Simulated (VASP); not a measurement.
OSZICAR of a VASP run on Li₂S (antifluorite):

**OSZICAR**
```
       N       E                     dE             d eps       ncg     rms          rms(c)
DAV:   1     0.371718875026E+02    0.37172E+02   -0.56718E+03   320   0.118E+03
DAV:   2    -0.574575297360E+01   -0.42918E+02   -0.40972E+02   384   0.193E+02
DAV:   3    -0.120595355560E+02   -0.63138E+01   -0.62907E+01   580   0.566E+01
DAV:   4    -0.122683424342E+02   -0.20881E+00   -0.20866E+00   478   0.132E+01
DAV:   5    -0.122728144180E+02   -0.44720E-02   -0.44715E-02   524   0.154E+00    0.399E+00
DAV:   6    -0.119803368937E+02    0.29248E+00   -0.63066E-01   342   0.364E+00    0.308E+00
DAV:   7    -0.119640241717E+02    0.16313E-01   -0.19338E-01   446   0.223E+00    0.184E+00
DAV:   8    -0.119745815565E+02   -0.10557E-01   -0.34699E-02   416   0.128E+00    0.581E-01
DAV:   9    -0.119739228416E+02    0.65871E-03   -0.22467E-03   424   0.276E-01    0.216E-01
DAV:  10    -0.119744345017E+02   -0.51166E-03   -0.11932E-03   354   0.225E-01    0.123E-01
DAV:  11    -0.119744326694E+02    0.18323E-05   -0.55551E-05   460   0.626E-02    0.328E-02
DAV:  12    -0.119744388145E+02   -0.61452E-05   -0.80459E-06   374   0.227E-02    0.267E-03
DAV:  13    -0.119744386930E+02    0.12152E-06   -0.10448E-06   382   0.804E-03
   1 F= -.12556655E+02 E0= -.12556655E+02  d E =-.125567E+02
```

Task: Which electronic solver shows in the log?

Result: It is blocked Davidson (ALGO = Normal, or the opening steps of other solvers). The INCAR had ALGO = Normal.

Task: Can the final energy be trusted as converged?

Result: Self-consistency was reached. It stopped with EDIFF = 1E-6, NELM = 100, NSW = 60 and EDIFFG = -0.02 after 1 ionic step (PBE GGA with D3 dispersion (zero damping), plane waves, VASP's PBE PAW potentials (set 64)).

The compound is Li2S in the antifluorite structure. It was relaxed first, which changed the volume by -6 %. The start is the result of an earlier pass.
